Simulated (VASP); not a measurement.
# Na2ICl (R-3m) in VASP: single point with PBE

Aim: the single point of Na2ICl with PBE.

All numbers are computed with VASP 6.6.1; they aren't measurements. Logs are shortened: lines on timing, memory, paths and dates and some standing lists are left out, and cuts for length are marked.

### Step 1. The cell of the first run

Symmetry: R-3m, No. 166, trigonal system. The conventional cell has a = 4.283 Å, b = 4.283 Å, c = 20.933 Å, α = 90.00°, β = 90.00°, γ = 120.00°. Within 3.8 Å of Cl (site symmetry -3m) lie 6 Na at 2.91 Å. Within 4.3 Å of I (site symmetry -3m) lie 6 Na at 3.16 Å and 6 Cl at 4.28 Å and 6 I at 4.28 Å. Na (site symmetry 3m) has 3 Cl at 2.91 Å and 3 I at 3.16 Å and 3 Na at 3.93 Å within 4.0 Å.

### Step 2. Single point, PBE

The input, INCAR:

```
PREC = Accurate
ENCUT = 520
EDIFF = 1E-6
ISMEAR = 0
SIGMA = 0.01
LREAL = False
LASPH = True
NELM = 100
ALGO = Normal
ISIF = 2
LWAVE = False
LCHARG = False
GGA = PE
NBANDS = 22
```

The input, KPOINTS:

```
regular mesh
0
Gamma
  4 4 4
```

The input, POSCAR:

```
Na2ICl
1.0
    2.1413580253      1.2363136324      6.9777612855
   -2.1413580253      1.2363136324      6.9777612855
    0.0000000000     -2.4726272647      6.9777612855
Cl I Na
1 1 2
Direct
    1.0000000000      0.0000000000      0.0000000000
    0.5000000000      0.5000000000      0.5000000000
    0.2603245896      0.2603245896      0.2603245896
    0.7396754104      0.7396754104      0.7396754104
```

Potentials or basis: VASP PAW PBE potentials, release 64 (Cl, I, Na_pv).

Run with:

```bash
> cat potpaw_PBE.64/Cl/POTCAR potpaw_PBE.64/I/POTCAR potpaw_PBE.64/Na_pv/POTCAR > POTCAR
> mpirun -np 1 vasp_std > vasp.out
```

OUTCAR:

```text
PREC = Accurate
   ENCUT = 520
   EDIFF = 1E-6
   ISMEAR = 0
   LREAL = False
   LASPH = True
   NELM = 100
   ISIF = 2
   GGA = PE

 ion  position               nearest neighbor table
   1  0.000  0.000  0.000-
   2  0.500  0.500  0.500-   3 3.16   3 3.16   4 3.16   4 3.16   3 3.16   4 3.16
   3  0.260  0.260  0.260-   2 3.16   2 3.16   2 3.16
   4  0.740  0.740  0.740-   2 3.16   2 3.16   2 3.16

  LATTYP: Found a trigonal (rhomboedric) cell.
 ALAT       =     7.4029074118
 COS(alpha) =     0.8326583946

  Lattice vectors:

 A1 = (   2.1413580253,   1.2363136324,   6.9777612855)
 A2 = (  -2.1413580253,   1.2363136324,   6.9777612855)
 A3 = (   0.0000000000,  -2.4726272647,   6.9777612855)

Analysis of symmetry for initial positions (statically):
=====================================================================
 Subroutine PRICEL returns:
 Original cell was already a primitive cell.

 Routine SETGRP: Setting up the symmetry group for a
 trigonal (rhombohedral) supercell.

 Subroutine GETGRP returns: Found 12 space group operations
 (whereof 12 operations were pure point group operations)
 out of a pool of 12 trial point group operations.

The static configuration has the point symmetry D_3d.

Analysis of symmetry for dynamics (positions and initial velocities):
=====================================================================
 Subroutine PRICEL returns:
 Original cell was already a primitive cell.

 Routine SETGRP: Setting up the symmetry group for a
 trigonal (rhombohedral) supercell.

 Subroutine GETGRP returns: Found 12 space group operations
 (whereof 12 operations were pure point group operations)
 out of a pool of 12 trial point group operations.

The dynamic configuration has the point symmetry D_3d.

 Subroutine INISYM returns: Found 12 space group operations
 (whereof 12 operations are pure point group operations),
 and found     1 'primitive' translations

----------------------------------------------------------------------------------------

                                     Primitive cell

  volume of cell :     110.8371

  direct lattice vectors                    reciprocal lattice vectors
     2.141358025  1.236313632  6.977761285     0.233496685  0.134809374  0.047770814
    -2.141358025  1.236313632  6.977761285    -0.233496685  0.134809374  0.047770814
     0.000000000 -2.472627265  6.977761285     0.000000000 -0.269618748  0.047770814

  length of vectors
     7.402907412  7.402907412  7.402907412     0.273818041  0.273818041  0.273818041

  position of ions in fractional coordinates (direct lattice)
     0.000000000  0.000000000  0.000000000
     0.500000000  0.500000000  0.500000000
     0.260324590  0.260324590  0.260324590
     0.739675410  0.739675410  0.739675410

  ion indices of the primitive-cell ions
   primitive index   ion index
                 1           1
                 2           2
                 3           3
                 4           4

----------------------------------------------------------------------------------------

 KPOINTS: regular mesh

Automatic generation of k-mesh.
 Grid dimensions read from file:
 generate k-points for:    4    4    4

 Generating k-lattice:

  Cartesian coordinates                     Fractional coordinates (reciprocal lattice)
     0.058374171  0.033702343  0.011942703     0.250000000  0.000000000  0.000000000
    -0.058374171  0.033702343  0.011942703     0.000000000  0.250000000  0.000000000
     0.000000000 -0.067404687  0.011942703     0.000000000  0.000000000  0.250000000

  Length of vectors
     0.068454510  0.068454510  0.068454510

  Shift w.r.t. Gamma in fractional coordinates (k-lattice)
     0.000000000  0.000000000  0.000000000

 Subroutine IBZKPT returns following result:
 ===========================================

 Found     13 irreducible k-points:

 Following reciprocal coordinates:
            Coordinates               Weight
  0.000000  0.000000  0.000000      1.000000
  0.250000  0.000000  0.000000      6.000000
  0.500000  0.000000  0.000000      3.000000
  0.250000  0.250000  0.000000      6.000000
  0.500000  0.250000  0.000000     12.000000
 -0.250000  0.250000  0.000000      6.000000
  0.500000  0.500000  0.000000      3.000000
  0.250000  0.250000  0.250000      2.000000
  0.500000  0.250000  0.250000      6.000000
 -0.250000  0.250000  0.250000      6.000000
  0.500000  0.500000  0.250000      6.000000
 -0.250000  0.500000  0.250000      6.000000
  0.500000  0.500000  0.500000      1.000000
   k-points           NKPTS =     13   k-points in BZ     NKDIM =     13   number of bands    NBANDS=     22
   number of dos      NEDOS =    301   number of ions     NIONS =      4
   total plane-waves  NPLWV = 175616
   dimension x,y,z NGX =    56 NGY =   56 NGZ =   56
   dimension x,y,z NGXF=   112 NGYF=  112 NGZF=  112
   ions per type =               1   1   2
   NGX,Y,Z   is equivalent  to a cutoff of  12.58, 12.58, 12.58 a.u.
   NGXF,Y,Z  is equivalent  to a cutoff of  25.15, 25.15, 25.15 a.u.
 SYSTEM =  unknown system
   PREC   = accura    normal or accurate (medium, high low for compatibility)
   ISTART =      0    job   : 0-new  1-cont  2-samecut
   ICHARG =      2    charge: 1-file 2-atom 10-const
   ISPIN  =      1    spin polarized calculation?
   LNONCOLLINEAR =      F non collinear calculations
   LSORBIT =      F    spin-orbit coupling
   LASPH  =      T    aspherical Exc in radial PAW
   ENCUT  =  520.0 eV  38.22 Ry    6.18 a.u.  13.76 13.76 13.76*2*pi/ulx,y,z
   NELM   =    100;   NELMIN=  2; NELMDL= -5     # of ELM steps
   EDIFF  = 0.1E-05   stopping-criterion for ELM
   LREAL  =      F    real-space projection
   EDIFFG = 0.1E-04   stopping-criterion for IOM
   NSW    =      0    number of steps for IOM
   IBRION =     -1    ionic relax: 0-MD 1-quasi-New 2-CG
   NFREE  =      0    steps in history (QN), initial steepest desc. (CG)
   ISIF   =      2    stress and relaxation
   ISYM   =      2    0-nonsym 1-usesym 2-fastsym
   POTIM  = 0.5000    time-step for ionic-motion
   TEBEG  =    0.0;   TEEND  =   0.0 temperature during run
   PSTRESS=    0.0 pullay stress
   NELECT =      28.0000    total number of electrons
   NUPDOWN=      -1.0000    fix difference up-down
   EMIN   =  10.00;   EMAX   =-10.00  energy-range for DOS
   EFERMI =   0.00;   METHOD = LEGACY
   ISMEAR =     0;   SIGMA  =   0.01  broadening in eV -4-tet -1-fermi 0-gaus
   EFERMI_NEDOS =   21; number of points for ismear=-14 and -15
   IALGO  =     38    algorithm
   IMIX   =      4    mixing-type and parameters
     AMIX     =   0.40;   BMIX     =  1.00
     AMIX_MAG =   1.60;   BMIX_MAG =  1.00
  volume/ion in A,a.u.               =      27.71       186.99
  Fermi-wavevector in a.u.,A,eV,Ry     =   1.034902  1.955681 14.572131  1.071021
  Thomas-Fermi vector in A             =   2.169219
   LORBIT       =      0    0 simple, 1 ext, 2 COOP (PROOUT), +10 PAW based schemes
   GGA     = PE    functional components
   LHFCALC =     F    Hartree Fock is set to
   AEXX    =    0.0000 exact exchange contribution
   IVDW    =     0    specifies the selected vdW correction
   LEPSILON=     F    determine dielectric tensor
   LRPA    =     F    only Hartree local field effects (RPA)
 non-spin polarized calculation
 Gauss-broadening in eV      SIGMA  =   0.01
  energy-cutoff  :      520.00
  volume of cell :      110.84
 maximum number of plane-waves:      3018
   NGX = 27   NGY = 27   NGZ = 27

 number of electron      28.0000008 magnetization

 Free energy of the ion-electron system (eV)
  ---------------------------------------------------
  ext. energy  EPLUGINS =         0.00000000
  ---------------------------------------------------
  free energy    TOTEN  =       -12.02433633 eV

  energy without entropy =      -12.02433633  energy(sigma->0) =      -12.02433633

 E-fermi :   1.2124     XC(G=0):  -7.9555

 val. band max:        1.1629279483   @ k =   0.0000   0.0000   0.0000
 cond. band min:       4.3528375074   @ k =   0.0000   0.0000   0.0000
 fundamental gap:      3.1899095591
 Fermi energy:         1.2123603936

 k-point     1 :       0.0000    0.0000    0.0000
  band No.  band energies     occupation
      1     -21.5326      2.00000
      2     -21.5175      2.00000
      3     -21.5151      2.00000
      4     -21.5151      2.00000
      5     -21.5133      2.00000
      6     -21.5133      2.00000
[... 14 lines left out ...]
     21       9.7132      0.00000
     22      10.0876      0.00000

 k-point     2 :       0.2500    0.0000    0.0000
  band No.  band energies     occupation
      1     -21.5297      2.00000
      2     -21.5208      2.00000
      3     -21.5177      2.00000
      4     -21.5166      2.00000
      5     -21.5164      2.00000
      6     -21.5138      2.00000
[... 14 lines left out ...]
     21       9.9322      0.00000
     22      10.4657      0.00000

 k-point     3 :       0.5000    0.0000    0.0000
  band No.  band energies     occupation
      1     -21.5268      2.00000
      2     -21.5252      2.00000
      3     -21.5200      2.00000
      4     -21.5193      2.00000
      5     -21.5175      2.00000
      6     -21.5145      2.00000
[... 14 lines left out ...]
     21      10.0338      0.00000
     22      11.0903      0.00000
[... 201 lines left out ...]
 k-point    12 :      -0.2500    0.5000    0.2500
  band No.  band energies     occupation
      1     -21.5271      2.00000
      2     -21.5250      2.00000
      3     -21.5214      2.00000
      4     -21.5174      2.00000
      5     -21.5165      2.00000
      6     -21.5160      2.00000
[... 14 lines left out ...]
     21      10.3414      0.00000
     22      10.8804      0.00000

 k-point    13 :       0.5000    0.5000    0.5000
  band No.  band energies     occupation
      1     -21.5295      2.00000
      2     -21.5206      2.00000
      3     -21.5150      2.00000
      4     -21.5150      2.00000
      5     -21.5133      2.00000
      6     -21.5133      2.00000
[... 14 lines left out ...]
     21      10.0102      0.00000
     22      10.0102      0.00000

------------------------ aborting loop because EDIFF is reached ----------------------------------------

  FORCE on cell =-STRESS in cart. coord.  units (eV):
  Direction    XX          YY          ZZ          XY          YZ          ZX
  --------------------------------------------------------------------------------------
  -------------------------------------------------------------------------------------
  Total        0.5392658      0.5392658      0.5385245     -0.0000000      0.0000000      0.0000000
  in kB        7.7952160      7.7952160      7.7845003     -0.0000000      0.0000000      0.0000000
  external PRESSURE =       7.7916441 kB  Pullay stress =       0.0000000 kB

 VOLUME and BASIS-vectors are now :
 -----------------------------------------------------------------------------
  energy-cutoff  :      520.00
  volume of cell :      110.84
      direct lattice vectors                 reciprocal lattice vectors
     2.141358025  1.236313632  6.977761285     0.233496685  0.134809374  0.047770814
    -2.141358025  1.236313632  6.977761285    -0.233496685  0.134809374  0.047770814
     0.000000000 -2.472627265  6.977761285     0.000000000 -0.269618748  0.047770814

 POSITION                                       TOTAL-FORCE (eV/Angst)
 -----------------------------------------------------------------------------------
      0.00000      0.00000      0.00000        -0.000000     -0.000000      0.000000
      0.00000      0.00000     10.46664         0.000000     -0.000000      0.000000
      0.00000      0.00000      5.44945        -0.000000      0.000000      0.000755
      0.00000      0.00000     15.48384        -0.000000     -0.000000     -0.000755
 -----------------------------------------------------------------------------------
    total drift:                                0.000000      0.000000     -0.000000

  FREE ENERGIE OF THE ION-ELECTRON SYSTEM (eV)
  ---------------------------------------------------
  free  energy   TOTEN  =       -12.0243363343 eV

  energy  without entropy=      -12.0243363343  energy(sigma->0) =      -12.02433633
```

It took 2.1 min on 1 thread of Intel Xeon 8259CL, shared host; peak memory 0.42 GiB.

What came out:

- Free energy: -12.0243 eV
- Pressure: 0.8 GPa
- Band gap on the k mesh: 3.19 eV

Caveat: the k points lie up to 0.43 Å⁻¹ apart; spin-orbit coupling is left out, which moves the levels of the heavy elements.
